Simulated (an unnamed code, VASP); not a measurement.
# Cross-check of Al (Al(100) film of 5 layers) between VASP and the unnamed code, part 2 of 3

Wanted: the spread between two codes on one cell, functional and k mesh. The cell is taken from a series of runs on this material, whose earlier steps may have relaxed, scaled, displaced or heated it; both programs get it as it stands.

VASP 6.6.1 and the unnamed code.

So far: Set-up; VASP: zone-centre phonons, PBE.

### Step 2. VASP: zone-centre phonons, PBE (continued)

Level of this step: PBE; plane waves and PAW (Al) (VASP).

From OUTCAR (step 2):

```text
ion  position               nearest neighbor table
   1  0.000  0.000  0.134-   2 2.87   2 2.87   2 2.87   2 2.87
   2  0.500  0.500  0.186-   1 2.87   1 2.87   1 2.87   1 2.87   3 2.88   3 2.88   3 2.88   3 2.88

  LATTYP: Found a simple tetragonal cell.
 ALAT       =     2.7868658783
 C/A-ratio  =    14.3530407916

 Subroutine GETGRP returns: Found 16 space group operations
 (whereof  8 operations were pure point group operations)

The static configuration has the point symmetry C_4v.
 The point group associated with its full space group is D_4h.

 Found     10 irreducible k-points:

   k-points           NKPTS =     10   k-points in BZ     NKDIM =     10   number of bands    NBANDS=     13

   dimension x,y,z NGX =    20 NGY =   20 NGZ =  294
   dimension x,y,z NGXF=    40 NGYF=   40 NGZF=  588

   ENCUT  =  500.0 eV  36.75 Ry    6.06 a.u.   5.08  5.08 72.93*2*pi/ulx,y,z

   NELECT =      15.0000    total number of electrons

 k-points in reciprocal lattice and weights: Automatic mesh
   0.00000000  0.00000000  0.00000000       0.028
   0.16666667  0.00000000  0.00000000       0.111
   0.33333333  0.00000000  0.00000000       0.111
   0.50000000  0.00000000  0.00000000       0.056
   0.16666667  0.16666667  0.00000000       0.111
   0.33333333  0.16666667  0.00000000       0.222
   0.50000000  0.16666667  0.00000000       0.111
   0.33333333  0.33333333  0.00000000       0.111
   0.50000000  0.33333333  0.00000000       0.111
   0.50000000  0.50000000  0.00000000       0.028

 average (electrostatic) potential at core
       1 -81.4162       2 -81.4924       3 -81.5579       4 -81.4924       5 -81.4162

  Total        0.1536961      0.1536961     -1.0817062      0.0000000      0.0000000      0.0000000
  in kB        0.7926496      0.7926496     -5.5786327      0.0000000      0.0000000      0.0000000
  external PRESSURE =      -1.3311111 kB  Pullay stress =       0.0000000 kB

  energy-cutoff  :      500.00
  volume of cell :      310.66
      direct lattice vectors                 reciprocal lattice vectors
     2.786865878  0.000000000  0.000000000     0.358826023  0.000000000  0.000000000
     0.000000000  2.786865878  0.000000000     0.000000000  0.358826023  0.000000000
     0.000000000  0.000000000 39.999999632     0.000000000  0.000000000  0.025000000

 POSITION                                       TOTAL-FORCE (eV/Angst)
 -----------------------------------------------------------------------------------
      0.00000      0.00000      5.36197         0.000000      0.000000      0.096376
      1.39343      1.39343      7.44392         0.000000      0.000000      0.064871
      0.00000      0.00000      9.55000         0.000000      0.000000      0.000000
      1.39343      1.39343     11.65608         0.000000     -0.000000     -0.064871
      0.00000      0.00000     13.73803         0.000000      0.000000     -0.096376
 -----------------------------------------------------------------------------------
    total drift:                               -0.000000     -0.000000     -0.000008

 Eigenvectors and eigenvalues of the dynamical matrix
 ----------------------------------------------------

   1 f  =    8.692353 THz    54.615663 2PiTHz  289.945677 cm-1    35.948666 meV
             X         Y         Z           dx          dy          dz
      0.000000  0.000000  5.361972     0.000000    0.000000   -0.080384
      1.393433  1.393433  7.443915    -0.000000    0.000000    0.457404
      0.000000  0.000000  9.550000     0.000000   -0.000000   -0.754082
      1.393433  1.393433 11.656085    -0.000000    0.000000    0.457404
      0.000000  0.000000 13.738028     0.000000    0.000000   -0.080384

   2 f  =    7.489329 THz    47.056842 2PiTHz  249.817124 cm-1    30.973362 meV
             X         Y         Z           dx          dy          dz
      0.000000  0.000000  5.361972     0.000000   -0.000000   -0.311383
      1.393433  1.393433  7.443915    -0.000000    0.000000    0.634855
      0.000000  0.000000  9.550000     0.000000   -0.000000   -0.000000
      1.393433  1.393433 11.656085    -0.000000    0.000000   -0.634855
      0.000000  0.000000 13.738028     0.000000    0.000000    0.311383

   3 f  =    6.577518 THz    41.327762 2PiTHz  219.402370 cm-1    27.202415 meV
             X         Y         Z           dx          dy          dz
      0.000000  0.000000  5.361972    -0.000000   -0.000000   -0.541751
      1.393433  1.393433  7.443915     0.000000    0.000000    0.301329
      0.000000  0.000000  9.550000    -0.000000   -0.000000    0.481055
      1.393433  1.393433 11.656085     0.000000    0.000000    0.301329
      0.000000  0.000000 13.738028    -0.000000   -0.000000   -0.541751

   4 f  =    5.135580 THz    32.267798 2PiTHz  171.304497 cm-1    21.239041 meV
             X         Y         Z           dx          dy          dz
      0.000000  0.000000  5.361972    -0.259484    0.007545    0.000000
      1.393433  1.393433  7.443915     0.532269   -0.015476    0.000000
      0.000000  0.000000  9.550000    -0.545775    0.015869   -0.000000
      1.393433  1.393433 11.656085     0.532269   -0.015476    0.000000
      0.000000  0.000000 13.738028    -0.259484    0.007545    0.000000

   5 f  =    5.135580 THz    32.267798 2PiTHz  171.304497 cm-1    21.239041 meV
             X         Y         Z           dx          dy          dz
      0.000000  0.000000  5.361972     0.007545    0.259484   -0.000000
      1.393433  1.393433  7.443915    -0.015476   -0.532269    0.000000
      0.000000  0.000000  9.550000     0.015869    0.545775    0.000000
      1.393433  1.393433 11.656085    -0.015476   -0.532269    0.000000
      0.000000  0.000000 13.738028     0.007545    0.259484   -0.000000

   6 f  =    4.278775 THz    26.884337 2PiTHz  142.724578 cm-1    17.695584 meV
             X         Y         Z           dx          dy          dz
      0.000000  0.000000  5.361972     0.030058   -0.416854    0.000000
      1.393433  1.393433  7.443915    -0.041021    0.568899    0.000000
      0.000000  0.000000  9.550000    -0.000000    0.000000    0.000000
      1.393433  1.393433 11.656085     0.041021   -0.568899   -0.000000
      0.000000  0.000000 13.738028    -0.030058    0.416854   -0.000000

   7 f  =    4.278775 THz    26.884337 2PiTHz  142.724578 cm-1    17.695584 meV
             X         Y         Z           dx          dy          dz
      0.000000  0.000000  5.361972     0.416854    0.030058    0.000000
      1.393433  1.393433  7.443915    -0.568899   -0.041021    0.000000
      0.000000  0.000000  9.550000    -0.000000    0.000000   -0.000000
      1.393433  1.393433 11.656085     0.568899    0.041021    0.000000
      0.000000  0.000000 13.738028    -0.416854   -0.030058   -0.000000

   8 f  =    3.508550 THz    22.044870 2PiTHz  117.032632 cm-1    14.510190 meV
             X         Y         Z           dx          dy          dz
      0.000000  0.000000  5.361972     0.482145   -0.012781   -0.000000
      1.393433  1.393433  7.443915    -0.128048    0.003394   -0.000000
      0.000000  0.000000  9.550000    -0.708221    0.018773   -0.000000
      1.393433  1.393433 11.656085    -0.128048    0.003394   -0.000000
      0.000000  0.000000 13.738028     0.482145   -0.012781    0.000000

   9 f  =    3.508550 THz    22.044870 2PiTHz  117.032632 cm-1    14.510190 meV
             X         Y         Z           dx          dy          dz
      0.000000  0.000000  5.361972     0.012781    0.482145    0.000000
      1.393433  1.393433  7.443915    -0.003394   -0.128048   -0.000000
      0.000000  0.000000  9.550000    -0.018773   -0.708221    0.000000
      1.393433  1.393433 11.656085    -0.003394   -0.128048   -0.000000
      0.000000  0.000000 13.738028     0.012781    0.482145   -0.000000

  10 f  =    2.786162 THz    17.505972 2PiTHz   92.936361 cm-1    11.522635 meV
             X         Y         Z           dx          dy          dz
      0.000000  0.000000  5.361972    -0.000000   -0.000000   -0.634855
      1.393433  1.393433  7.443915    -0.000000    0.000000   -0.311383
      0.000000  0.000000  9.550000     0.000000    0.000000    0.000000
      1.393433  1.393433 11.656085     0.000000    0.000000    0.311383
      0.000000  0.000000 13.738028     0.000000    0.000000    0.634855

  11 f  =    1.218875 THz     7.658416 2PiTHz   40.657283 cm-1     5.040858 meV
             X         Y         Z           dx          dy          dz
      0.000000  0.000000  5.361972    -0.552197    0.142855   -0.000000
      1.393433  1.393433  7.443915    -0.404616    0.104675   -0.000000
      0.000000  0.000000  9.550000     0.000000    0.000000   -0.000000
      1.393433  1.393433 11.656085     0.404616   -0.104675   -0.000000
      0.000000  0.000000 13.738028     0.552197   -0.142855   -0.000000

  12 f  =    1.218875 THz     7.658416 2PiTHz   40.657283 cm-1     5.040858 meV
             X         Y         Z           dx          dy          dz
      0.000000  0.000000  5.361972    -0.142855   -0.552197   -0.000000
      1.393433  1.393433  7.443915    -0.104675   -0.404616   -0.000000
      0.000000  0.000000  9.550000     0.000000   -0.000000   -0.000000
      1.393433  1.393433 11.656085     0.104675    0.404616   -0.000000
      0.000000  0.000000 13.738028     0.142855    0.552197   -0.000000

  13 f/i=    0.000468 THz     0.002942 2PiTHz    0.015616 cm-1     0.001936 meV
             X         Y         Z           dx          dy          dz
      0.000000  0.000000  5.361972     0.432790   -0.112590   -0.000000
      1.393433  1.393433  7.443915     0.432853   -0.112606   -0.000000
      0.000000  0.000000  9.550000     0.432752   -0.112580   -0.000000
      1.393433  1.393433 11.656085     0.432853   -0.112606   -0.000000
      0.000000  0.000000 13.738028     0.432790   -0.112590   -0.000000

  14 f/i=    0.000468 THz     0.002942 2PiTHz    0.015616 cm-1     0.001936 meV
             X         Y         Z           dx          dy          dz
      0.000000  0.000000  5.361972    -0.112590   -0.432790    0.000000
      1.393433  1.393433  7.443915    -0.112606   -0.432853    0.000000
      0.000000  0.000000  9.550000    -0.112580   -0.432752    0.000000
      1.393433  1.393433 11.656085    -0.112606   -0.432853    0.000000
      0.000000  0.000000 13.738028    -0.112590   -0.432790    0.000000

  15 f/i=    0.000646 THz     0.004057 2PiTHz    0.021540 cm-1     0.002671 meV
             X         Y         Z           dx          dy          dz
      0.000000  0.000000  5.361972     0.000000    0.000000    0.447264
      1.393433  1.393433  7.443915     0.000000    0.000000    0.447194
      0.000000  0.000000  9.550000     0.000000    0.000000    0.447154
      1.393433  1.393433 11.656085     0.000000    0.000000    0.447194
      0.000000  0.000000 13.738028     0.000000    0.000000    0.447264

 ELASTIC MODULI CONTR FROM IONIC RELAXATION (kBar)
 Direction    XX          YY          ZZ          XY          YZ          ZX
 --------------------------------------------------------------------------------
 XX         -91.6049    -91.6049   -122.9818      0.0000     -0.0000      0.0000
 YY         -91.6049    -91.6049   -122.9818      0.0000     -0.0000      0.0000
 ZZ        -122.9818   -122.9818   -206.1046      0.0000     -0.0000      0.0000
 XY           0.0000      0.0000      0.0000      0.0000      0.0000      0.0000
 YZ          -0.0000     -0.0000     -0.0000      0.0000    -29.0555      0.0000
 ZX           0.0000      0.0000      0.0000      0.0000      0.0000    -53.9742
 --------------------------------------------------------------------------------
```

This run has no spin polarisation. Its electron count is odd, so without a moment it is a metal by construction.

(Part 2 of 3 ends here.)

[Lines on the potential files, build, host, timing and source positions are cut from VASP's logs without a mark.]

[Logs are printed without paths, hosts, clocks, repeated set-up lines and the standing remarks that a program may print on its own settings, such as how far it seeks lower states.]

[Hosts, paths, dates, database ids (printed as entryN), source tags and the programs' standing remarks are cut or masked in the printed files.]

[VASP runs that did not converge can be left out without a line of their own.]
